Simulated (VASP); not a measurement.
These are PBEsol GGA, VASP's PBE PAW potentials (set 64) (plane waves; VASP 6.6.1) values and carry that method's errors.

The input files of a VASP run:

File KPOINTS:
```
Automatic mesh
0
Gamma
3 3 7
0 0 0
```

INCAR:
```
ISMEAR=0   ! Gaussian
SYSTEM=Si3N4
LASPH=.TRUE.   ! aspherical one-centre terms
EDIFF=1E-6   ! SCF stop (eV)
PREC=Accurate
LREAL=Auto
ALGO=Normal   ! blocked Davidson
NELM=100   ! most electronic steps
GGA=PS   ! PBEsol
LCHARG=.FALSE.
ISIF=2
ENCUT=320
SIGMA=0.02
LWAVE=.FALSE.
```

File POSCAR:
```
Si3N4
1
    7.6045400000     0.0000000000     0.0000000000
   -3.8022700000     6.5857250000     0.0000000000
    0.0000000000     0.0000000000     2.9052000000
Si N
6 8
Direct
  0.2308880000   0.8307230000   0.7451250000
  0.7605250000   0.1772990000   0.2397850000
  0.4012550000   0.2231980000   0.2502350000
  0.5944520000   0.7703610000   0.7429810000
  0.1818310000   0.4128560000   0.7413510000
  0.8254040000   0.5952190000   0.2226550000
  0.3339500000   0.6737860000   0.7591980000
  0.6577730000   0.3217170000   0.2510980000
  0.9716180000   0.6673300000   0.7573580000
  0.0444450000   0.3364560000   0.2590870000
  0.3008410000   0.9666710000   0.2444050000
  0.7014640000   0.0282610000   0.7842640000
  0.3327710000   0.2975360000   0.7682570000
  0.6627840000   0.6985870000   0.2342030000
```

POTCAR, in this order: Si N (PBE.64 set). Program: vasp_std.

Output

File OSZICAR:
```
       N       E                     dE             d eps       ncg     rms          rms(c)
DAV:   1     0.222957203758E+03    0.22296E+03   -0.24258E+04  2584   0.100E+03
DAV:   2    -0.116896188515E+03   -0.33985E+03   -0.32692E+03  3336   0.248E+02
DAV:   3    -0.133935706286E+03   -0.17040E+02   -0.16944E+02  3072   0.640E+01
DAV:   4    -0.134218974171E+03   -0.28327E+00   -0.28247E+00  3184   0.838E+00
DAV:   5    -0.134226002099E+03   -0.70279E-02   -0.70248E-02  2992   0.126E+00    0.296E+01
DAV:   6    -0.119495759461E+03    0.14730E+02   -0.55951E+01  3032   0.302E+01    0.144E+01
DAV:   7    -0.119148458307E+03    0.34730E+00   -0.28039E+00  3304   0.679E+00    0.690E+00
DAV:   8    -0.119038548600E+03    0.10991E+00   -0.19721E-01  3056   0.221E+00    0.186E+00
DAV:   9    -0.119028948072E+03    0.96005E-02   -0.35179E-02  3072   0.940E-01    0.317E-01
DAV:  10    -0.119030410339E+03   -0.14623E-02   -0.28204E-03  3072   0.279E-01    0.155E-01
DAV:  11    -0.119030931704E+03   -0.52136E-03   -0.69133E-04  3072   0.137E-01    0.367E-02
DAV:  12    -0.119030983848E+03   -0.52144E-04   -0.69925E-05  3160   0.468E-02    0.161E-02
DAV:  13    -0.119031012889E+03   -0.29041E-04   -0.33239E-05  3072   0.290E-02    0.783E-03
DAV:  14    -0.119031020148E+03   -0.72590E-05   -0.70060E-06  3040   0.133E-02    0.376E-03
DAV:  15    -0.119031022727E+03   -0.25791E-05   -0.24568E-06  2536   0.677E-03    0.232E-03
DAV:  16    -0.119031023016E+03   -0.28852E-06   -0.37867E-07  2056   0.316E-03
   1 F= -.11903102E+03 E0= -.11903102E+03  d E =-.785593E-16
```

### OUTCAR
```
------------------------ aborting loop because EDIFF is reached ----------------------------------------
  FORCE on cell =-STRESS in cart. coord.  units (eV):
  Direction    XX          YY          ZZ          XY          YZ          ZX
  --------------------------------------------------------------------------------------
  Total      -14.0130552    -12.3638615    -10.8777616     -2.4343717      1.0077004      0.6996267
  in kB     -154.3088511   -136.1482737   -119.7836496    -26.8067957     11.0965872      7.7041440
  external PRESSURE =    -136.7469248 kB  Pullay stress =       0.0000000 kB
  volume of cell :      145.50
      direct lattice vectors                 reciprocal lattice vectors
     7.604540000  0.000000000  0.000000000     0.131500393  0.075921785  0.000000000
    -3.802270000  6.585725000  0.000000000     0.000000000  0.151843571  0.000000000
     0.000000000  0.000000000  2.905200000     0.000000000  0.000000000  0.344210381
 POSITION                                       TOTAL-FORCE (eV/Angst)
 -----------------------------------------------------------------------------------
     -1.40284      5.47091      2.16474         0.931776     -1.406530      0.030560
      5.10930      1.16764      0.69662         3.858138     -0.479527      2.753682
      2.20270      1.46992      0.72698        -0.722268      1.061136      1.215941
      1.59141      5.07339      2.15851        -0.913045     -0.091375     -0.364127
     -0.18705      2.71896      2.15377         0.294154     -0.148738      1.672610
      4.01363      3.91995      0.64686        -1.038654     -1.184765      2.572677
     -0.02238      4.43737      2.20562         0.616497     -0.130051     -0.327339
      3.77881      2.11874      0.72949        -0.554662      3.292952     -0.091301
      4.85134      4.39485      2.20028        -0.470512      0.085394     -2.447083
     -0.94131      2.21581      0.75270        -2.617505     -1.329812     -1.476317
     -1.38779      6.36623      0.71005        -0.440157      0.360714      0.324134
      5.22686      0.18612      2.27844        -0.152028      0.381645     -3.188647
      1.39926      1.95949      2.23194        -0.418503      0.236450     -1.641254
      2.38395      4.60070      0.68041         1.626768     -0.647494      0.966464
 -----------------------------------------------------------------------------------
    total drift:                               -0.000260     -0.002952      0.004785
  FREE ENERGIE OF THE ION-ELECTRON SYSTEM (eV)
  ---------------------------------------------------
  free  energy   TOTEN  =      -119.0310230156 eV

  energy  without entropy=     -119.0310230156  energy(sigma->0) =     -119.03102302
```
(Selected blocks of OUTCAR.)

**OUTCAR**
```
 val. band max:        6.8075914788   @ k =   0.0000   0.0000   0.1429

 cond. band min:      10.7912487639   @ k =   0.0000   0.0000   0.0000


 Fermi energy:         6.9155698153

 k-point     1 :       0.0000    0.0000    0.0000
  band No.  band energies     occupation
      1     -11.6650      2.00000
      2     -10.2638      2.00000
      3     -10.0612      2.00000
      4      -9.5803      2.00000
      5      -9.4262      2.00000
      6      -9.1994      2.00000
      7      -8.0645      2.00000
      8      -7.6475      2.00000
      9      -1.6717      2.00000
     10      -1.4891      2.00000
     11      -1.0658      2.00000
     12      -0.7974      2.00000
     13      -0.5650      2.00000
     14       0.6904      2.00000
     15       0.9034      2.00000
     16       1.5903      2.00000
     17       1.9202      2.00000
     18       2.5611      2.00000
     19       2.6566      2.00000
     20       2.6976      2.00000
     21       2.9113      2.00000
     22       3.2915      2.00000
     23       3.3304      2.00000
     24       3.5882      2.00000
     25       4.0463      2.00000
     26       5.0621      2.00000
     27       5.1961      2.00000
     28       5.3970      2.00000
     29       5.5909      2.00000
     30       6.0676      2.00000
     31       6.3934      2.00000
     32       6.6828      2.00000
     33      10.7912      0.00000
     34      11.1100      0.00000
     35      11.4244      0.00000
     36      11.4731      0.00000
     37      11.6446      0.00000
     38      12.0024      0.00000
     39      12.4056      0.00000
     40      14.0030      0.00000

 k-point     2 :       0.3333    0.0000    0.0000
  band No.  band energies     occupation
      1     -11.4498      2.00000
      2     -10.7725      2.00000
      3     -10.0653      2.00000
      4      -9.9380      2.00000
      5      -9.1393      2.00000
      6      -8.5723      2.00000
      7      -8.1030      2.00000
      8      -7.6843      2.00000
...
```

At this cut-off the stress carries a Pulay error, which pulls relaxed volumes low.

The structure comes from a computed database's hexagonal Si3N4 entry (space group 176), with the atoms then displaced from their sites, which leaves no symmetry and gives the large forces. The energy, stress and band edges are those of this distorted cell, not of the equilibrium crystal. How the phase stands against others isn't given here. The cell was not relaxed at this level. The run is one of a series of settings (ENCUT = 320 against the base run), some of them coarse on purpose.
